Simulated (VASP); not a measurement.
Computed with LDA (Ceperley-Alder, Perdew-Zunger), VASP's LDA PAW potentials (set 64) (plane waves; VASP).

VASP ran on this input.

### POSCAR
```
Ta2N
22.49930
  0.1383536377   0.0000000000   0.0000000000
 -0.0691768188   0.1198177721   0.0000000000
  0.0000000000   0.0000000000   1.0000000000
Ta N
4 2
Cartesian
  0.0702627565   0.0385784470   0.4174400000
 -0.0002168693   0.0800005292   0.3122660000
  0.0679790222   0.0404637796   0.6338700000
  0.0001356557   0.0799528417   0.5258130000
 -0.0016708277  -0.0002596451   0.4733530000
  0.0018637619   0.0008995918   0.6883170000
```

**INCAR**
```
ALGO = Normal
EDIFF = 1E-03
ENCUT = 240
ISIF = 2
ISMEAR = 0
LASPH = .True.
LCHARG = .False.
LMAXMIX = 6
LREAL = .False.
LWAVE = .False.
NELM = 100
PREC = Accurate
SIGMA = 0.5
SYSTEM = Ta2N
```

KPOINTS:
```
K-points
0
Gamma
  6 6 1
0 0 0
```

POTCAR, in this order: Ta_pv N (LDA.64 set). Program: vasp_std.

The run wrote:

### OSZICAR
```
       N       E                     dE             d eps       ncg     rms          rms(c)
DAV:   1     0.286553354808E+03    0.28655E+03   -0.22865E+04  1696   0.880E+02
DAV:   2    -0.555313846435E+02   -0.34208E+03   -0.33785E+03  1520   0.305E+02
DAV:   3    -0.763236231096E+02   -0.20792E+02   -0.20479E+02  1656   0.671E+01
DAV:   4    -0.771151143424E+02   -0.79149E+00   -0.78439E+00  1696   0.116E+01
DAV:   5    -0.771464977364E+02   -0.31383E-01   -0.31250E-01  1728   0.187E+00    0.343E+01
DAV:   6    -0.903264605133E+02   -0.13180E+02   -0.18903E+02  1848   0.462E+01    0.263E+01
DAV:   7    -0.890644427200E+02    0.12620E+01   -0.57762E+02  2000   0.451E+01    0.220E+01
DAV:   8    -0.743038987048E+02    0.14761E+02   -0.18279E+02  1696   0.369E+01    0.126E+01
DAV:   9    -0.715662698826E+02    0.27376E+01   -0.30044E+01  1720   0.203E+01    0.672E+00
DAV:  10    -0.710417701427E+02    0.52450E+00   -0.64726E+00  1584   0.131E+01    0.372E+00
DAV:  11    -0.708694387337E+02    0.17233E+00   -0.12476E+00  1744   0.388E+00    0.275E+00
DAV:  12    -0.708690423973E+02    0.39634E-03   -0.43029E-02  1656   0.884E-01    0.269E+00
DAV:  13    -0.708700251850E+02   -0.98279E-03   -0.14804E-03  1256   0.141E-01
   1 F= -.70870025E+02 E0= -.70607409E+02  d E =-.525232E+00
```

### OUTCAR
```
------------------------ aborting loop because EDIFF is reached ----------------------------------------
  FORCE on cell =-STRESS in cart. coord.  units (eV):
  Direction    XX          YY          ZZ          XY          YZ          ZX
  --------------------------------------------------------------------------------------
  Total      -24.4089124    -24.5242070    -27.9573812     -0.3891161     -0.3906361      0.3356518
  in kB     -207.1286476   -208.1070116   -237.2401707     -3.3019533     -3.3148517      2.8482668
  external PRESSURE =    -217.4919433 kB  Pullay stress =       0.0000000 kB
  volume of cell :      188.81
      direct lattice vectors                 reciprocal lattice vectors
     3.112860000  0.000000000  0.000000000     0.321247984  0.185472599  0.000000000
    -1.556430000  2.695816000  0.000000000     0.000000000  0.370945198  0.000000000
     0.000000000  0.000000000 22.499300000     0.000000000  0.000000000  0.044445827
 POSITION                                       TOTAL-FORCE (eV/Angst)
 -----------------------------------------------------------------------------------
      1.58086      0.86799      9.39211        -0.280475      0.095163      0.185740
     -0.00488      1.79996      7.02577        -0.083188      0.024202      0.384024
      1.52948      0.91041     14.26163        -0.004049     -0.011334      4.767238
      0.00305      1.79888     11.83042        -0.236820     -0.054081      0.619689
      1.51884      2.68997     10.65011         0.650846     -0.038591     -0.696932
      0.04193      0.02024     15.48665        -0.046315     -0.015360     -5.259759
 -----------------------------------------------------------------------------------
    total drift:                                0.014374      0.002338     -0.093746
  FREE ENERGIE OF THE ION-ELECTRON SYSTEM (eV)
  ---------------------------------------------------
  free  energy   TOTEN  =       -70.8700251850 eV

  energy  without entropy=      -70.3447927656  energy(sigma->0) =      -70.60740898
```
(Selected blocks of OUTCAR.)

The 240 eV cut-off is too low for nitrogen, so the energy and forces are not converged, and the stress carries a large Pulay error, which pulls relaxed volumes low. The cell holds a wide vacuum, so values per volume refer to the whole cell.

The cell is a hypothetical thin slab of non-layered Ta2N with vacuum, ending in Ta on one side and N on the other. Its surfaces were not relaxed, and the largest forces are on the outermost N and the Ta layer next to it. The atoms were also slightly displaced from their sites, which adds to the forces. The 0.5 eV smearing is broad and the EDIFF of 1E-03 loose, so both add to the errors in energy and forces.
